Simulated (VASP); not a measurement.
Given:

```yaml
crystal:
  lattice:
    - [0.00000, 1.81262, 1.75566]
    - [1.83945, 0.00000, 1.75566]
    - [1.83945, 1.81262, 0.00000]
  atoms:
    - { symbol: B, position: [0.00000, 0.00000, 0.00000] }
    - { symbol: N, position: [0.22734, 0.27266, 0.27266] }
```

Level of theory: PBE GGA, VASP's PBE PAW potentials (set 64) (plane waves; VASP 6.6.1). Run with 520 eV cut-off, 11×11×11 Γ-centred mesh, Gaussian smearing of 0.050 eV, potentials B N.

### Question
Give the stress tensor in GPa (positive for a compressed cell).

### Answer

```
-4.31   0.00   0.00
 0.00   6.55  -2.45
 0.00  -2.45  24.31
```
The pressure is its mean diagonal, 8.85 GPa.

The compound is BN in the zinc blende structure. The cell was not relaxed at this level, atoms are displaced from their ideal sites.
